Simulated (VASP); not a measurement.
# CS: screened Coulomb integrals of an active space by constrained RPA: how much room the molecule needs

CS, molecule in box, 2 atoms in the cell. PBE, constrained RPA for the effective Coulomb interaction; PAW potentials C_GW, S_GW (PBE set).

| Room added around the molecule (Å) | Empty bands asked for | Screened Coulomb integral, mean over all pairs of target states (eV) | Bare Coulomb integral, mean over all pairs (eV) | Time (s) |
|---|---|---|---|---|
| 5 | 49 | 7.81 | 11.71 | 6.1 |
| 7 | 125 | 8.42 | 11.27 | 13 |
| 9 | 256 | 8.51 | 11.12 | 34 |
| 11 | 456 | 8.52 | 11.06 | 136 |

Limits: bands 6 and 7 have equal energies, and equal levels are mixed arbitrarily, so single integrals with them aren't fixed.

## Input of the first row

INCAR.step1:
```
ALGO = Normal ; EDIFF = 1E-7
ENCUT = 420 ; GGA = PE
ISMEAR = -1 ; LASPH = True
LCHARG = False ; LWAVE = True
NELM = 150 ; PREC = Accurate
SIGMA = 0.02
```

INCAR.step2, as INCAR.step1 but for:
```
- NELM = 150
+ LOPTICS = True
+ NBANDS = 54
+ NELM = 40
+ NELMIN = 12
```

INCAR.step3:
```
ALGO = CRPA ; ENCUT = 420
ENCUTGW = 80 ; GGA = PE
ISMEAR = -1 ; LASPH = True
LCHARG = False ; LOCALIZED_BASIS = BLOCH
LWAVE = False ; NBANDS = 56
NCRPA_BANDS = 5 6 7 ; NTARGET_STATES = 5 6 7
PREC = Accurate ; PRECFOCK = Fast
SIGMA = 0.02
```

KPOINTS:
```
k-points
0
Gamma
  1 1 1
```

POSCAR:
```
CS
1.0
    5.0000000000      0.0000000000      0.0000000000
    0.0000000000      5.0000000000      0.0000000000
    0.0000000000      0.0000000000      6.5300000000
C S
1 1
Direct
    0.5000000000      0.5000000000      0.3824700600
    0.5000000000      0.5000000000      0.6175299400
```

Commands (each step's output is kept before the next begins):
```
cat potpaw_PBE.64/C_GW/POTCAR potpaw_PBE.64/S_GW/POTCAR > POTCAR
cp INCAR.step1 INCAR
mpirun -np 8 vasp_std > vasp.out
cp INCAR.step2 INCAR
mpirun -np 8 vasp_std > vasp.out
cp INCAR.step3 INCAR
mpirun -np 8 vasp_std > vasp.out
```

VASP 6.6.1 took 6.1 s on 8 cores (Intel Xeon Platinum 8488C (Sapphire Rapids)), a shared host.
